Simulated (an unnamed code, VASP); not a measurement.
# Cross-check of Te2W between VASP and the unnamed code

One calculation is typed for both programs; each brings its own data sets. How far apart do they land? The cell is taken from a series of runs on this material, whose earlier steps may have relaxed, scaled, displaced or heated it; both programs get it as it stands.

Program: the unnamed code. Level of theory: plane waves, with VASP 6.6.1 beside it; PBEsol. Results are calculated unless marked as measured.

## (1) Set-up

The cell holds 3 atoms: 1 W and 2 Te. Its edges and angles: a = 3.390 Å, b = 3.469 Å, c = 31.000 Å, α = 90.0°, β = 90.0°, γ = 119.3°. Vacuum lies along c.

Structure file:

```xyz
3
Lattice="3.3904 0.0000 0.0000 -1.6952 3.0270 0.0000 0.0000 0.0000 31.0000" Properties=species:S:1:pos:R:3
W     0.0000    2.0280   10.0000
Te    1.6952    1.0040   11.8324
Te    1.6952    1.0040    8.1676
```

## (2) VASP: zone-centre phonons, PBEsol, pair 1

Second derivatives magnify differences that forces hide, and they need a tight electronic threshold.

Lines of VASP's logs that name or quote its potential files are left out.

File INCAR:

```
SYSTEM = Te2W
PREC = Accurate
ENCUT = 600
EDIFF = 1E-08
NELM = 120
ISMEAR = 0
SIGMA = 0.01
LREAL = .FALSE.
ALGO = Normal
GGA = PS
NBANDS = 15
LASPH = .TRUE.
LORBIT = 11
LWAVE = .FALSE.
LCHARG = .FALSE.
ISIF = 2
IBRION = 8
GGA_COMPAT = .FALSE.
EFERMI = MIDGAP
NELMDL = -8
KPAR = 2
```

File POSCAR:

```
Te2W
1.0
    3.3904037455      0.0000000000      0.0000000000
   -1.6952018727      3.0269853326      0.0000000000
    0.0000000000      0.0000000000     31.0000000000
W Te
1 2
Direct
    0.3349911068      0.6699822137      0.3225806452
    0.6658377799      0.3316755599      0.3816906977
    0.6658377799      0.3316755599      0.2634705927
```

File KPOINTS:

```
Automatic mesh
0
Gamma
9 9 1
0 0 0
```

PAW data sets: W and Te (PBE family, release 64).

Started as:

```bash
$ mpirun -np 2 vasp_std
```

Numbers of over 12 decimals in the logs are rounded to 6 here.

Log:

```text
[banner, memory and clock lines left out]
running    2 mpi-ranks, on    1 nodes
 distrk:  each k-point on    1 cores,    2 groups
 distr:  one band on    1 cores,    1 groups

 POSCAR found type information on POSCAR W Te
 POSCAR found :  2 types and       3 ions
|                                                                             |
|               ----> ADVICE to this user running VASP <----                  |
|                                                                             |
|     You enforced a specific xc type in the INCAR file but a different       |
|     [... a line on the potential file left out ...]
|     I HOPE YOU KNOW WHAT YOU ARE DOING!                                     |
|                                                                             |

 LDA part: xc-table for (Slater+PW92), standard interpolation
 POSCAR, INCAR and KPOINTS ok, starting setup
 FFT: planning ... GRIDC
 FFT: planning ... GRID_SOFT
 FFT: planning ... GRID
 WAVECAR not read
 entering main loop
       N       E                     dE             d eps       ncg     rms          rms(c)
DAV:   1     0.125962706249E+03    0.12596E+03   -0.56815E+03   750   0.920E+02
DAV:   2    -0.686588373173E+01   -0.13283E+03   -0.12313E+03  1292   0.146E+02
DAV:   3    -0.213819337736E+02   -0.14516E+02   -0.14342E+02  1030   0.590E+01
DAV:   4    -0.218220626382E+02   -0.44013E+00   -0.43813E+00  1000   0.132E+01
DAV:   5    -0.218358664653E+02   -0.13804E-01   -0.13801E-01  1163   0.227E+00
DAV:   6    -0.218360754687E+02   -0.20900E-03   -0.20900E-03  1049   0.236E-01
DAV:   7    -0.218360815224E+02   -0.60537E-05   -0.60537E-05  1191   0.354E-02
DAV:   8    -0.218360816543E+02   -0.13191E-06   -0.13178E-06  1116   0.395E-03    0.210E+01
DAV:   9    -0.212795604329E+02    0.55652E+00   -0.13390E+00  1049   0.691E+00    0.963E+00
DAV:  10    -0.211560133548E+02    0.12355E+00   -0.10527E+00   953   0.640E+00    0.370E+00
DAV:  11    -0.210683092939E+02    0.87704E-01   -0.19135E-01   918   0.338E+00    0.998E-01
DAV:  12    -0.210662355159E+02    0.20738E-02   -0.54365E-02   968   0.133E+00    0.583E-01
DAV:  13    -0.210646094609E+02    0.16261E-02   -0.50630E-03   974   0.489E-01    0.175E-01
DAV:  14    -0.210643697818E+02    0.23968E-03   -0.12677E-03   974   0.209E-01    0.856E-02
[...]
DAV:  23    -0.210651838691E+02   -0.28221E-05   -0.71777E-08   925   0.102E-03    0.196E-03
DAV:  24    -0.210651863388E+02   -0.24698E-05   -0.50880E-08   856   0.657E-04    0.386E-04
DAV:  25    -0.210651875610E+02   -0.12222E-05   -0.20410E-08   814   0.668E-04    0.623E-04
DAV:  26    -0.210651885441E+02   -0.98307E-06   -0.12241E-08   783   0.425E-04    0.718E-04
DAV:  27    -0.210651886030E+02   -0.58930E-07    0.54148E-10   788   0.129E-04    0.486E-04
DAV:  28    -0.210651887693E+02   -0.16627E-06   -0.94432E-10   635   0.218E-04    0.866E-05
DAV:  29    -0.210651888001E+02   -0.30823E-07    0.27604E-10   690   0.122E-04    0.188E-04
DAV:  30    -0.210651888048E+02   -0.47087E-08    0.88413E-10   732   0.490E-05
   1 F= -.21065189E+02 E0= -.21065189E+02  d E =0.000000E+00
 Linear response reoptimize wavefunctions to high precision
DAV:   1    -0.210651888152E+02   -0.10381E-07    0.88746E-10   564   0.262E-05
DAV:   2    -0.210651888152E+02   -0.32742E-10    0.93718E-10   711   0.111E-05
 Linear response DOF=           6
 Linear response progress:
  Degree of freedom:   1/  6
       N       E                     dE             d eps       ncg     rms          rms(c)
RMM:   1    -0.118782467825E+00   -0.11878E+00   -0.99869E-02  2094   0.172E+00
RMM:   2    -0.115835695092E+00    0.29468E-02   -0.24911E-03  1880   0.274E-01    0.128E-01
RMM:   3    -0.115423165335E+00    0.41253E-03   -0.21926E-04  1900   0.809E-02    0.754E-02
RMM:   4    -0.115297026510E+00    0.12614E-03   -0.26097E-04  1861   0.941E-02    0.110E-02
RMM:   5    -0.115332071094E+00   -0.35045E-04   -0.47284E-06  2099   0.129E-02    0.343E-03
RMM:   6    -0.115339541678E+00   -0.74706E-05   -0.99822E-07  2096   0.339E-03    0.101E-03
RMM:   7    -0.115337309071E+00    0.22326E-05   -0.76237E-08  2191   0.943E-04    0.648E-04
RMM:   8    -0.115334585350E+00    0.27237E-05    0.91963E-08  2122   0.590E-04    0.108E-04
RMM:   9    -0.115334338594E+00    0.24676E-06    0.90478E-08  2264   0.154E-04    0.478E-05
RMM:  10    -0.115334380533E+00   -0.41939E-07   -0.18582E-08  2145   0.813E-05    0.122E-05
RMM:  11    -0.115334420341E+00   -0.39808E-07   -0.24826E-08  2290   0.585E-05    0.306E-06
RMM:  12    -0.115334425767E+00   -0.54261E-08   -0.15223E-08  2218   0.469E-05    0.853E-07
 first order change of Fermi-energy  -0.11023E-03
 force on displaced ion       1 direction 1 : -15.678  -0.011   0.000
 Linear response progress:
  Degree of freedom:   2/  6
       N       E                     dE             d eps       ncg     rms          rms(c)
RMM:   1    -0.117967090830E+00   -0.11797E+00   -0.96254E-02  1283   0.171E+00
RMM:   2    -0.115220523109E+00    0.27466E-02   -0.24696E-03  1157   0.272E-01    0.126E-01
RMM:   3    -0.114867106596E+00    0.35342E-03   -0.19549E-04  1161   0.755E-02    0.745E-02
RMM:   4    -0.114772968494E+00    0.94138E-04   -0.23350E-04  1147   0.876E-02    0.101E-02
RMM:   5    -0.114799956790E+00   -0.26988E-04   -0.37338E-06  1302   0.120E-02    0.434E-03
[...]
RMM:  12    -0.149316618889E+00   -0.68657E-07   -0.16445E-07  1420   0.213E-04    0.474E-05
RMM:  13    -0.149316523792E+00    0.95097E-07   -0.81287E-08  1377   0.174E-04    0.197E-05
RMM:  14    -0.149316563872E+00   -0.40081E-07   -0.82152E-08  1471   0.169E-04    0.231E-05
RMM:  15    -0.149316526851E+00    0.37022E-07    0.18387E-07  1450   0.868E-05    0.729E-06
RMM:  16    -0.149316532780E+00   -0.59295E-08    0.19243E-07  1464   0.783E-05    0.465E-06
RMM:  17    -0.149316531579E+00    0.12011E-08    0.14088E-07  1463   0.666E-05    0.387E-06
RMM:  18    -0.149316536472E+00   -0.48931E-08    0.13259E-07  1372   0.551E-05    0.126E-06
RMM:  19    -0.149316536398E+00    0.74385E-10    0.14002E-07  1286   0.466E-05    0.120E-06
RMM:  20    -0.149316536760E+00   -0.36213E-09    0.16006E-07  1127   0.439E-05    0.394E-07
RMM:  21    -0.149316536105E+00    0.65453E-09    0.15687E-07   905   0.425E-05    0.224E-07
RMM:  22    -0.149316535884E+00    0.22092E-09    0.15783E-07   934   0.425E-05    0.135E-07
RMM:  23    -0.149316536003E+00   -0.11866E-09    0.15848E-07   746   0.422E-05    0.737E-08
 first order change of Fermi-energy  -0.85364E-04
 force on displaced ion       1 direction 3 :  -0.000  -0.001 -24.287
 Linear response progress:
  Degree of freedom:   4/  6
       N       E                     dE             d eps       ncg     rms          rms(c)
RMM:   1    -0.365507230476E-01   -0.36551E-01    0.16300E-02  2931   0.102E+00
RMM:   2    -0.359211266311E-01    0.62960E-03   -0.13748E-03  2025   0.256E-01    0.716E-02
RMM:   3    -0.359246648153E-01   -0.35382E-05   -0.76394E-05  2022   0.526E-02    0.428E-02
RMM:   4    -0.359277682637E-01   -0.31034E-05   -0.16982E-05  2088   0.219E-02    0.125E-02
RMM:   5    -0.359261041666E-01    0.16641E-05   -0.21243E-06  2207   0.662E-03    0.274E-03
RMM:   6    -0.359143621784E-01    0.11742E-04   -0.31662E-08  2123   0.286E-03    0.552E-04
RMM:   7    -0.359141981199E-01    0.16406E-06    0.32817E-08  2260   0.530E-04    0.499E-04
RMM:   8    -0.359141509433E-01    0.47177E-07   -0.72880E-08  2224   0.252E-04    0.819E-05
RMM:   9    -0.359140566603E-01    0.94283E-07    0.27606E-08  2267   0.127E-04    0.144E-05
RMM:  10    -0.359140105115E-01    0.46149E-07   -0.67297E-09  2295   0.832E-05    0.609E-06
RMM:  11    -0.359139789044E-01    0.31607E-07    0.61985E-09  2310   0.708E-05    0.239E-06
RMM:  12    -0.359139672500E-01    0.11654E-07    0.19997E-08  2270   0.653E-05    0.759E-07
RMM:  13    -0.359139683689E-01   -0.11189E-08    0.41268E-08  1711   0.627E-05    0.372E-07
 first order change of Fermi-energy  -0.68329E-04
 force on displaced ion       2 direction 1 :  -7.437  -0.003   0.000
 Linear response progress:
  Degree of freedom:   5/  6
       N       E                     dE             d eps       ncg     rms          rms(c)
RMM:   1    -0.374209457123E-01   -0.37421E-01    0.19880E-02  1763   0.104E+00
RMM:   2    -0.368521033550E-01    0.56884E-03   -0.14578E-03  1240   0.263E-01    0.735E-02
RMM:   3    -0.368604062444E-01   -0.83029E-05   -0.77962E-05  1221   0.552E-02    0.443E-02
RMM:   4    -0.368676485100E-01   -0.72423E-05   -0.11205E-05  1281   0.233E-02    0.127E-02
RMM:   5    -0.368676881789E-01   -0.39669E-07   -0.26238E-06  1340   0.804E-03    0.377E-03
RMM:   6    -0.368620669141E-01    0.56213E-05    0.16617E-07  1304   0.354E-03    0.189E-03
RMM:   7    -0.368548141045E-01    0.72528E-05   -0.30153E-07  1296   0.166E-03    0.453E-04
RMM:   8    -0.368546683951E-01    0.14571E-06   -0.46276E-08  1390   0.354E-04    0.340E-04
RMM:   9    -0.368546346850E-01    0.33710E-07   -0.59984E-09  1342   0.201E-04    0.448E-05
RMM:  10    -0.368545347308E-01    0.99954E-07   -0.86286E-09  1411   0.925E-05    0.124E-05
RMM:  11    -0.368544874598E-01    0.47271E-07   -0.42697E-08  1341   0.719E-05    0.434E-06
RMM:  12    -0.368544762814E-01    0.11178E-07   -0.57898E-08  1374   0.643E-05    0.222E-06
RMM:  13    -0.368544792518E-01   -0.29704E-08   -0.49129E-08  1234   0.635E-05    0.119E-06
 first order change of Fermi-energy   0.29821E+00
 force on displaced ion       2 direction 2 :  -0.000  -7.293   0.300
 Linear response progress:
  Degree of freedom:   6/  6
       N       E                     dE             d eps       ncg     rms          rms(c)
RMM:   1    -0.897957791241E-01   -0.89796E-01    0.56520E-02  1755   0.118E+00
RMM:   2    -0.886396169005E-01    0.11562E-02   -0.27831E-03  1215   0.334E-01    0.217E-01
RMM:   3    -0.884580782873E-01    0.18154E-03   -0.63384E-04  1247   0.143E-01    0.191E-01
RMM:   4    -0.884274419283E-01    0.30636E-04   -0.21063E-04  1244   0.646E-02    0.942E-02
RMM:   5    -0.884271785763E-01    0.26335E-06   -0.72468E-05  1241   0.509E-02    0.163E-02
RMM:   6    -0.884287764391E-01   -0.15979E-05   -0.38747E-06  1325   0.116E-02    0.875E-03
RMM:   7    -0.884307103069E-01   -0.19339E-05   -0.19628E-06  1263   0.725E-03    0.376E-03
RMM:   8    -0.884330401911E-01   -0.23299E-05    0.11463E-08  1314   0.168E-03    0.201E-03
RMM:   9    -0.884358242254E-01   -0.27840E-05    0.11035E-07  1290   0.126E-03    0.804E-04
RMM:  10    -0.884395652092E-01   -0.37410E-05    0.11204E-07  1308   0.728E-04    0.232E-04
RMM:  11    -0.884414906451E-01   -0.19254E-05    0.11938E-07  1360   0.438E-04    0.131E-04
RMM:  12    -0.884442083920E-01   -0.27177E-05    0.77631E-07  1402   0.585E-04    0.175E-04
RMM:  13    -0.884444965601E-01   -0.28817E-06   -0.11720E-07  1473   0.335E-04    0.625E-05
RMM:  14    -0.884449983787E-01   -0.50182E-06   -0.18561E-07  1422   0.225E-04    0.406E-05
[...]
RMM:  19    -0.884450759248E-01   -0.19860E-08    0.24075E-07  1328   0.706E-05    0.443E-06
RMM:  20    -0.884450776676E-01   -0.17428E-08    0.21550E-07  1260   0.668E-05    0.185E-06
RMM:  21    -0.884450773004E-01    0.36725E-09    0.23130E-07  1202   0.645E-05    0.260E-06
RMM:  22    -0.884450775449E-01   -0.24456E-09    0.23407E-07  1023   0.630E-05    0.684E-07
RMM:  23    -0.884450783622E-01   -0.81726E-09    0.23212E-07   942   0.625E-05    0.254E-07
RMM:  24    -0.884450788197E-01   -0.45746E-09    0.23000E-07   866   0.623E-05    0.351E-07
RMM:  25    -0.884450787742E-01    0.45412E-10    0.22922E-07   725   0.622E-05    0.252E-07
RMM:  26    -0.884450785101E-01    0.26415E-09    0.23012E-07   709   0.622E-05    0.599E-08
 first order change of Fermi-energy   0.94226E-01
 force on displaced ion       2 direction 3 :   0.000   0.303 -13.696
 Linear response finished
```

Parts of OUTCAR (step 2):

```text
ion  position               nearest neighbor table
   1  0.335  0.670  0.323-   3 2.70   2 2.70   3 2.70   2 2.70   3 2.71   2 2.71
   2  0.666  0.332  0.382-   1 2.70   1 2.70   1 2.71   3 3.66
   3  0.666  0.332  0.263-   1 2.70   1 2.70   1 2.71   2 3.66

  LATTYP: Found a base centered orthorhombic cell.
 ALAT       =     3.3904037455
 B/A-ratio  =     1.7856193892
 C/A-ratio  =     9.1434537970

 Subroutine GETGRP returns: Found  4 space group operations
 (whereof  2 operations were pure point group operations)

The static configuration has the point symmetry C_1h.
 The point group associated with its full space group is C_2v.

 Found     25 irreducible k-points:

   k-points           NKPTS =     25   k-points in BZ     NKDIM =     25   number of bands    NBANDS=     15

   dimension x,y,z NGX =    28 NGY =   28 NGZ =  250
   dimension x,y,z NGXF=    56 NGYF=   56 NGZF=  500

   ENCUT  =  600.0 eV  44.10 Ry    6.64 a.u.   6.77  6.93 61.91*2*pi/ulx,y,z

   NELECT =      18.0000    total number of electrons

 k-points in reciprocal lattice and weights: Automatic mesh
   0.00000000  0.00000000  0.00000000       0.012
   0.11111111 -0.00000000  0.00000000       0.049
   0.22222222 -0.00000000  0.00000000       0.049
   0.33333333 -0.00000000  0.00000000       0.049
   0.44444444 -0.00000000  0.00000000       0.049
   0.00000000  0.11111111  0.00000000       0.025
   0.11111111  0.11111111  0.00000000       0.049
   0.22222222  0.11111111  0.00000000       0.049
   0.33333333  0.11111111  0.00000000       0.049
[...]
0.00000000  0.44444444  0.00000000       0.025
   0.11111111  0.44444444  0.00000000       0.025

 average (electrostatic) potential at core
       1 -47.0787       2 -95.9029       3 -95.9029

  Total        2.0263226      0.1148004     -0.1611704      0.0000000      0.0000000      0.0000000
  in kB       10.2045942      0.5781367     -0.8116569      0.0000000      0.0000000      0.0000000
  external PRESSURE =       3.3236913 kB  Pullay stress =       0.0000000 kB

  energy-cutoff  :      600.00
  volume of cell :      318.14
      direct lattice vectors                 reciprocal lattice vectors
     3.390403746  0.000000000  0.000000000     0.294950122  0.165180847  0.000000000
    -1.695201873  3.026985333  0.000000000     0.000000000  0.330361693  0.000000000
     0.000000000  0.000000000 31.000000000     0.000000000  0.000000000  0.032258065

 POSITION                                       TOTAL-FORCE (eV/Angst)
 -----------------------------------------------------------------------------------
     -0.00000      2.02803     10.00000        -0.000000     -0.002415      0.000000
      1.69520      1.00398     11.83241         0.000000      0.001207     -0.042230
      1.69520      1.00398      8.16759         0.000000      0.001207      0.042230
 -----------------------------------------------------------------------------------
    total drift:                                0.000000      0.000191     -0.000001

 Eigenvectors and eigenvalues of the dynamical matrix
 ----------------------------------------------------

   1 f  =    7.454465 THz    46.837785 2PiTHz  248.654186 cm-1    30.829176 meV
             X         Y         Z           dx          dy          dz
     -0.000000  2.028026 10.000000    -0.000000   -0.000000   -0.762192
      1.695202  1.003977 11.832412    -0.000000   -0.016806    0.457438
      1.695202  1.003977  8.167588     0.000000    0.016806    0.457438

   2 f  =    5.987891 THz    37.623030 2PiTHz  199.734551 cm-1    24.763917 meV
             X         Y         Z           dx          dy          dz
     -0.000000  2.028026 10.000000     0.762419    0.000000   -0.000000
      1.695202  1.003977 11.832412    -0.457558   -0.000000    0.000000
      1.695202  1.003977  8.167588    -0.457558   -0.000000   -0.000000

   3 f  =    5.921330 THz    37.204811 2PiTHz  197.514293 cm-1    24.488640 meV
             X         Y         Z           dx          dy          dz
     -0.000000  2.028026 10.000000    -0.000000    0.755704    0.000000
      1.695202  1.003977 11.832412     0.000000   -0.453497    0.093788
      1.695202  1.003977  8.167588     0.000000   -0.453497   -0.093788

   4 f  =    5.394502 THz    33.894654 2PiTHz  179.941206 cm-1    22.309856 meV
             X         Y         Z           dx          dy          dz
     -0.000000  2.028026 10.000000     0.000000   -0.101039    0.000000
      1.695202  1.003977 11.832412    -0.000000    0.060759    0.700859
      1.695202  1.003977  8.167588    -0.000000    0.060759   -0.700859

   5 f  =    3.671060 THz    23.065949 2PiTHz  122.453375 cm-1    15.182277 meV
             X         Y         Z           dx          dy          dz
     -0.000000  2.028026 10.000000     0.000000   -0.000000    0.000000
      1.695202  1.003977 11.832412    -0.707107   -0.000000   -0.000000
      1.695202  1.003977  8.167588     0.707107    0.000000   -0.000000

   6 f  =    3.643912 THz    22.895372 2PiTHz  121.547811 cm-1    15.070001 meV
             X         Y         Z           dx          dy          dz
     -0.000000  2.028026 10.000000     0.000000   -0.000000   -0.018087
      1.695202  1.003977 11.832412    -0.000000    0.706907    0.010902
      1.695202  1.003977  8.167588     0.000000   -0.706907    0.010902

   7 f/i=    0.000164 THz     0.001031 2PiTHz    0.005474 cm-1     0.000679 meV
             X         Y         Z           dx          dy          dz
     -0.000000  2.028026 10.000000     0.647084   -0.000000    0.000000
      1.695202  1.003977 11.832412     0.539111   -0.000000    0.000000
      1.695202  1.003977  8.167588     0.539111   -0.000000    0.000000

   8 f/i=    0.000197 THz     0.001237 2PiTHz    0.006566 cm-1     0.000814 meV
             X         Y         Z           dx          dy          dz
     -0.000000  2.028026 10.000000    -0.000000    0.000000    0.647099
      1.695202  1.003977 11.832412    -0.000000   -0.000036    0.539103
      1.695202  1.003977  8.167588    -0.000000    0.000036    0.539103

   9 f/i=    0.000777 THz     0.004884 2PiTHz    0.025929 cm-1     0.003215 meV
             X         Y         Z           dx          dy          dz
     -0.000000  2.028026 10.000000     0.000000    0.647072   -0.000000
      1.695202  1.003977 11.832412     0.000000    0.539119   -0.000095
      1.695202  1.003977  8.167588     0.000000    0.539119    0.000095

 ELASTIC MODULI CONTR FROM IONIC RELAXATION (kBar)
 Direction    XX          YY          ZZ          XY          YZ          ZX
 --------------------------------------------------------------------------------
 XX         -93.5773    -67.3861   -201.2070     -0.0000      0.0000     -0.0000
 YY         -67.3861    -99.3836   -210.4902     -0.0000      0.0000     -0.0000
 ZZ        -201.2070   -210.4902   -517.2408     -0.0000      0.0000     -0.0000
 XY          -0.0000     -0.0000     -0.0000    -13.4978     -0.0000     -0.0000
 YZ           0.0000      0.0000      0.0000     -0.0000   -233.8612     -0.0000
 ZX          -0.0000     -0.0000     -0.0000     -0.0000     -0.0000   -200.3279
 --------------------------------------------------------------------------------
```

This run has no spin polarisation, so a moment on W, if there is one, isn't seen. The data set W keeps the semicore shell frozen, which is cheaper and a little less accurate.

[end of part 1 of 3]

[Lines on the potential files, build, host, timing and source positions are cut from VASP's logs without a mark.]

[Logs are printed without paths, hosts, clocks, repeated set-up lines and the standing remarks that a program may print on its own settings, such as how far it seeks lower states.]

[Hosts, paths, dates, database ids (printed as entryN), source tags and the programs' standing remarks are cut or masked in the printed files.]

[VASP runs that did not converge can be left out without a line of their own.]
